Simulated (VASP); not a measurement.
# SbAs (zincblende type) (F-43m) in VASP: a series of runs

The runs below take SbAs (zincblende type) through single point, with PBEsol.

Everything below comes from runs of VASP 6.6.1. Logs are shortened: lines on timing, memory, paths and dates and some standing lists are left out, and cuts for length are marked.

## 1. The cell of the first run

The structure is cubic, space group F-43m (No. 216). The conventional cell has a = 6.090 Å, b = 6.090 Å, c = 6.090 Å, α = 90.00°, β = 90.00°, γ = 90.00°. Within 3.5 Å of Sb (site symmetry -43m) lie 4 As at 2.64 Å. As (site symmetry -43m) has 4 Sb at 2.64 Å within 3.5 Å.

## 2. Single point, PBEsol (volume scaled by 0.85)

Input file INCAR:

```
ALGO = Normal
EDIFF = 1E-6
ENCUT = 520
GGA = PS
ISIF = 2
ISMEAR = -1
LASPH = T
LCHARG = F
LREAL = F
LWAVE = F
NBANDS = 12
NELM = 100
PREC = Accurate
SIGMA = 0.1
```

Input file KPOINTS:

```
k-points
0
Gamma
  12 12 12
```

Input file POSCAR:

```
SbAs
1.0
    0.0000000000      3.0451349396      3.0451349396
    3.0451349396      0.0000000000      3.0451349396
    3.0451349396      3.0451349396      0.0000000000
Sb As
1 1
Direct
    0.0000000000      0.0000000000      0.0000000000
    0.2500000000      0.2500000000      0.2500000000
```

Potentials or basis: VASP PAW PBE potentials, release 64 (Sb, As).

On the command line:

```console
> cat potpaw_PBE.64/Sb/POTCAR potpaw_PBE.64/As/POTCAR > POTCAR
> mpirun -np 1 vasp_std > vasp.out
```

OUTCAR:

```text
EDIFF = 1E-6
   ENCUT = 520
   GGA = PS
   ISIF = 2
   ISMEAR = -1
   LASPH = T
   LREAL = F
   NELM = 100
   PREC = Accurate

 ion  position               nearest neighbor table
   1  0.000  0.000  0.000-   2 2.64   2 2.64   2 2.64   2 2.64
   2  0.250  0.250  0.250-   1 2.64   1 2.64   1 2.64   1 2.64

  LATTYP: Found a face centered cubic cell.
 ALAT       =     6.0902698792

  Lattice vectors:

 A1 = (   0.0000000000,   3.0451349396,   3.0451349396)
 A2 = (   3.0451349396,   0.0000000000,   3.0451349396)
 A3 = (   3.0451349396,   3.0451349396,   0.0000000000)

Analysis of symmetry for initial positions (statically):
=====================================================================
 Subroutine PRICEL returns:
 Original cell was already a primitive cell.

 Routine SETGRP: Setting up the symmetry group for a
 face centered cubic supercell.

 Subroutine GETGRP returns: Found 24 space group operations
 (whereof 24 operations were pure point group operations)
 out of a pool of 48 trial point group operations.

The static configuration has the point symmetry T_d .

Analysis of symmetry for dynamics (positions and initial velocities):
=====================================================================
 Subroutine PRICEL returns:
 Original cell was already a primitive cell.

 Routine SETGRP: Setting up the symmetry group for a
 face centered cubic supercell.

 Subroutine GETGRP returns: Found 24 space group operations
 (whereof 24 operations were pure point group operations)
 out of a pool of 48 trial point group operations.

The dynamic configuration has the point symmetry T_d .

 Subroutine INISYM returns: Found 24 space group operations
 (whereof 24 operations are pure point group operations),
 and found     1 'primitive' translations

----------------------------------------------------------------------------------------

                                     Primitive cell

  volume of cell :      56.4741

  direct lattice vectors                    reciprocal lattice vectors
     0.000000000  3.045134940  3.045134940    -0.164196336  0.164196336  0.164196336
     3.045134940  0.000000000  3.045134940     0.164196336 -0.164196336  0.164196336
     3.045134940  3.045134940  0.000000000     0.164196336  0.164196336 -0.164196336

  length of vectors
     4.306471131  4.306471131  4.306471131     0.284396397  0.284396397  0.284396397

  position of ions in fractional coordinates (direct lattice)
     0.000000000  0.000000000  0.000000000
     0.250000000  0.250000000  0.250000000

  ion indices of the primitive-cell ions
   primitive index   ion index
                 1           1
                 2           2

----------------------------------------------------------------------------------------

 KPOINTS: k-points

Automatic generation of k-mesh.
 Grid dimensions read from file:
 generate k-points for:   12   12   12

 Generating k-lattice:

  Cartesian coordinates                     Fractional coordinates (reciprocal lattice)
    -0.013683028  0.013683028  0.013683028     0.083333333  0.000000000  0.000000000
     0.013683028 -0.013683028  0.013683028     0.000000000  0.083333333  0.000000000
     0.013683028  0.013683028 -0.013683028     0.000000000  0.000000000  0.083333333

  Length of vectors
     0.023699700  0.023699700  0.023699700

  Shift w.r.t. Gamma in fractional coordinates (k-lattice)
     0.000000000  0.000000000  0.000000000

 Subroutine IBZKPT returns following result:
 ===========================================

 Found     72 irreducible k-points:

 Following reciprocal coordinates:
            Coordinates               Weight
  0.000000  0.000000  0.000000      1.000000
  0.083333  0.000000  0.000000      8.000000
  0.166667  0.000000  0.000000      8.000000
  0.250000  0.000000  0.000000      8.000000
  0.333333  0.000000  0.000000      8.000000
  0.416667  0.000000  0.000000      8.000000
[... 16 lines left out ...]
  0.500000  0.166667  0.000000     24.000000
 -0.416667  0.166667  0.000000     24.000000
 [... further k-points ...]
   k-points           NKPTS =     72   k-points in BZ     NKDIM =     72   number of bands    NBANDS=     12
   number of dos      NEDOS =    301   number of ions     NIONS =      2
   total plane-waves  NPLWV =  32768
   dimension x,y,z NGX =    32 NGY =   32 NGZ =   32
   dimension x,y,z NGXF=    64 NGYF=   64 NGZF=   64
   ions per type =               1   1
   NGX,Y,Z   is equivalent  to a cutoff of  12.35, 12.35, 12.35 a.u.
   NGXF,Y,Z  is equivalent  to a cutoff of  24.71, 24.71, 24.71 a.u.
 SYSTEM =  unknown system
   PREC   = accura    normal or accurate (medium, high low for compatibility)
   ISTART =      0    job   : 0-new  1-cont  2-samecut
   ICHARG =      2    charge: 1-file 2-atom 10-const
   ISPIN  =      1    spin polarized calculation?
   LNONCOLLINEAR =      F non collinear calculations
   LSORBIT =      F    spin-orbit coupling
   LASPH  =      T    aspherical Exc in radial PAW
   ENCUT  =  520.0 eV  38.22 Ry    6.18 a.u.   8.01  8.01  8.01*2*pi/ulx,y,z
   NELM   =    100;   NELMIN=  2; NELMDL= -5     # of ELM steps
   EDIFF  = 0.1E-05   stopping-criterion for ELM
   LREAL  =      F    real-space projection
   EDIFFG = 0.1E-04   stopping-criterion for IOM
   NSW    =      0    number of steps for IOM
   IBRION =     -1    ionic relax: 0-MD 1-quasi-New 2-CG
   NFREE  =      0    steps in history (QN), initial steepest desc. (CG)
   ISIF   =      2    stress and relaxation
   ISYM   =      2    0-nonsym 1-usesym 2-fastsym
   POTIM  = 0.5000    time-step for ionic-motion
   TEBEG  =    0.0;   TEEND  =   0.0 temperature during run
   PSTRESS=    0.0 pullay stress
   NELECT =      10.0000    total number of electrons
   NUPDOWN=      -1.0000    fix difference up-down
   EMIN   =  10.00;   EMAX   =-10.00  energy-range for DOS
   EFERMI =   0.00;   METHOD = LEGACY
   ISMEAR =    -1;   SIGMA  =   0.10  broadening in eV -4-tet -1-fermi 0-gaus
   EFERMI_NEDOS =   21; number of points for ismear=-14 and -15
   IALGO  =     38    algorithm
   IMIX   =      4    mixing-type and parameters
     AMIX     =   0.40;   BMIX     =  1.00
     AMIX_MAG =   1.60;   BMIX_MAG =  1.00
  volume/ion in A,a.u.               =      28.24       190.55
  Fermi-wavevector in a.u.,A,eV,Ry     =   0.919302  1.737229 11.498508  0.845116
  Thomas-Fermi vector in A             =   2.044481
   LORBIT       =      0    0 simple, 1 ext, 2 COOP (PROOUT), +10 PAW based schemes
   GGA     = PS    functional components
   LHFCALC =     F    Hartree Fock is set to
   AEXX    =    0.0000 exact exchange contribution
   IVDW    =     0    specifies the selected vdW correction
   LEPSILON=     F    determine dielectric tensor
   LRPA    =     F    only Hartree local field effects (RPA)
 non-spin polarized calculation
  energy-cutoff  :      520.00
  volume of cell :       56.47
 maximum number of plane-waves:      1540
   NGX = 17   NGY = 17   NGZ = 17

 number of electron      10.0000000 magnetization

 number of electron       9.9999999 magnetization

 Free energy of the ion-electron system (eV)
  ---------------------------------------------------
  ext. energy  EPLUGINS =         0.00000000
  ---------------------------------------------------
  free energy    TOTEN  =        -8.67718481 eV

  energy without entropy =       -8.65350059  energy(sigma->0) =       -8.66534270

 E-fermi :   5.6217     XC(G=0):  -9.3031

 val. band max:        5.5249276878   @ k =   0.4167   0.3333   0.0833
 cond. band min:       5.7133130762   @ k =   0.5000   0.3333   0.1667
 fundamental gap:      0.1883853884
 Fermi energy:         5.6217184953

 k-point     1 :       0.0000    0.0000    0.0000
  band No.  band energies     occupation
      1      -8.5209      2.00000
      2       0.9864      2.00000
      3       3.2162      2.00000
      4       3.2162      2.00000
      5       3.2162      2.00000
      6       6.0841      0.01943
      7       6.0841      0.01943
      8       6.0841      0.01943
      9       9.9774      0.00000
     10      12.7601      0.00000
     11      12.7601      0.00000
     12      14.0538      0.00000

 k-point     2 :       0.0833    0.0000    0.0000
  band No.  band energies     occupation
      1      -8.4546      2.00000
      2       0.4768      2.00000
      3       3.1071      2.00000
      4       3.1071      2.00000
      5       3.4184      2.00000
      6       6.2392      0.00416
      7       6.2392      0.00416
      8       6.2502      0.00372
      9      10.3352      0.00000
     10      12.3675      0.00000
     11      12.3675      0.00000
     12      13.7480      0.00000

 k-point     3 :       0.1667    0.0000    0.0000
  band No.  band energies     occupation
      1      -8.2596      2.00000
      2      -0.5471      2.00000
      3       2.8553      2.00000
      4       2.8553      2.00000
      5       3.5320      2.00000
      6       6.5980      0.00012
      7       6.5980      0.00012
      8       6.8774      0.00001
      9      11.1290      0.00000
     10      11.9342      0.00000
     11      11.9342      0.00000
     12      13.3734      0.00000
[... 286 lines left out ...]
 k-point    23 :       0.5000    0.1667    0.0000
  band No.  band energies     occupation
      1      -6.8766      2.00000
      2      -3.7327      2.00000
      3       0.8508      2.00000
      4       1.7658      2.00000
      5       4.5972      1.99993
      6       7.0312      0.00000
      7       8.1900      0.00000
      8       9.3623      0.00000
      9      12.1105      0.00000
     10      13.2861      0.00000
     11      13.8513      0.00000
     12      14.1069      0.00000

 k-point    24 :      -0.4167    0.1667    0.0000
  band No.  band energies     occupation
      1      -6.8239      2.00000
      2      -3.8159      2.00000
      3       0.7159      2.00000
      4       1.8938      2.00000
      5       4.5502      1.99996
      6       7.2522      0.00000
      7       7.9886      0.00000
      8       9.8665      0.00000
      9      11.6940      0.00000
     10      12.7306      0.00000
     11      13.2662      0.00000
     12      14.9273      0.00000

 [... further k-points ...]

------------------------ aborting loop because EDIFF is reached ----------------------------------------

  FORCE on cell =-STRESS in cart. coord.  units (eV):
  Direction    XX          YY          ZZ          XY          YZ          ZX
  --------------------------------------------------------------------------------------
  -------------------------------------------------------------------------------------
  Total        3.5227867      3.5227867      3.5227867     -0.0000000     -0.0000000      0.0000000
  in kB       99.9418317     99.9418317     99.9418317     -0.0000000     -0.0000000      0.0000000
  external PRESSURE =      99.9418317 kB  Pullay stress =       0.0000000 kB

 VOLUME and BASIS-vectors are now :
 -----------------------------------------------------------------------------
  energy-cutoff  :      520.00
  volume of cell :       56.47
      direct lattice vectors                 reciprocal lattice vectors
     0.000000000  3.045134940  3.045134940    -0.164196336  0.164196336  0.164196336
     3.045134940  0.000000000  3.045134940     0.164196336 -0.164196336  0.164196336
     3.045134940  3.045134940  0.000000000     0.164196336  0.164196336 -0.164196336

 POSITION                                       TOTAL-FORCE (eV/Angst)
 -----------------------------------------------------------------------------------
      0.00000      0.00000      0.00000        -0.000000     -0.000000     -0.000000
      1.52257      1.52257      1.52257         0.000000      0.000000      0.000000
 -----------------------------------------------------------------------------------
    total drift:                                0.000000      0.000000      0.000000

  FREE ENERGIE OF THE ION-ELECTRON SYSTEM (eV)
  ---------------------------------------------------
  free  energy   TOTEN  =        -8.6771848126 eV

  energy  without entropy=       -8.6535005879  energy(sigma->0) =       -8.66534270
```

Run time: 46 s. Hardware: 1 thread of Intel Xeon Platinum 8259CL at 2.50GHz (Skylake/Cascade Lake), shared host; peak memory 0.21 GiB.

Results:

* Free energy: -8.6772 eV
* Pressure: 10.0 GPa
* Band gap on the k mesh: zero (band 5 reaches 6.82 eV, above the bottom of band 6 at 4.83 eV)

Levels at points of the mesh, in eV from the Fermi level:
```tsv
k point	band 1	band 2	band 3	band 4	band 5	band 6	band 7	band 8	band 9	band 10
(0.00, 0.00, 0.00)	-14.14	-4.64	-2.41	-2.41	-2.41	0.46	0.46	0.46	4.36	7.14
(0.50, 0.00, 0.00)	-12.65	-9.33	-3.46	-3.46	-2.59	1.68	1.68	4.81	6.60	7.72
(0.50, 0.50, 0.00)	-11.67	-10.30	-4.69	-4.69	-1.13	-0.79	5.67	5.67	6.98	8.20
```

Caveat: the cell differs from its parent crystal (volume scaled by 0.85); the PAW data sets were made with another functional, which shifts forces and pressure a little; spin-orbit coupling is left out, which moves the levels of the heavy elements.

## 3. Single point, PBEsol

This run uses another cell than the first one, of 31.56 Å³/atom, 1.118 times its volume.

Input file INCAR:

```
PREC     = Accurate       # precision mode
ENCUT    = 520            # plane-wave cutoff, eV
EDIFF    = 1E-7           # SCF threshold, eV
ISMEAR   = -1             # smearing method
SIGMA    = 0.1            # smearing width, eV
LREAL    = False          # projectors in reciprocal space
LASPH    = True           # aspherical terms in the spheres
NELM     = 60             # most SCF steps
ALGO     = Normal         # electronic algorithm
ISIF     = 2              # what is computed and relaxed
LWAVE    = False          # write WAVECAR
LCHARG   = False          # write CHGCAR
GGA      = PS             # functional
NBANDS   = 12             # bands
```

Input file KPOINTS:

```
regular mesh
0
Gamma
  12 12 12
```

Input file POSCAR:

```
SbAs
1.0
    0.0000000000      3.1601529459      3.1601529459
    3.1601529459      0.0000000000      3.1601529459
    3.1601529459      3.1601529459      0.0000000000
Sb As
1 1
Direct
    0.0000000000      0.0000000000      0.0000000000
    0.2500000000      0.2500000000      0.2500000000
```

Potentials or basis: VASP PAW PBE potentials, release 64 (Sb, As).

On the command line:

```console
> cat potpaw_PBE.64/Sb/POTCAR potpaw_PBE.64/As/POTCAR > POTCAR
> mpirun -np 1 vasp_std > vasp.out
```

Run time: 62 s. Hardware: 1 thread of Intel Xeon Platinum 8259CL at 2.50GHz (Skylake/Cascade Lake), shared host; peak memory 0.24 GiB.

Results (log left out):

| Quantity | Value |
| --- | --- |
| Free energy | -8.9253 eV |
| Pressure | 2.6 GPa |
| Band gap on the k mesh | zero (band 5 reaches 5.43 eV, above the bottom of band 6 at 3.85 eV) |

Levels at points of the mesh, in eV from the Fermi level:
| k point | band 3 | band 4 | band 5 | band 6 | band 7 | band 8 |
| --- | --- | --- | --- | --- | --- | --- |
| (0.00, 0.00, 0.00) | -2.12 | -2.12 | -2.12 | 0.60 | 0.60 | 0.60 |
| (0.50, 0.00, 0.00) | -3.05 | -3.05 | -2.53 | 1.75 | 1.75 | 4.59 |
| (0.50, 0.50, 0.00) | -4.12 | -4.12 | -0.85 | -0.58 | 5.10 | 5.10 |

Caveat: the PAW data sets were made with another functional, which shifts forces and pressure a little; spin-orbit coupling is left out, which moves the levels of the heavy elements.
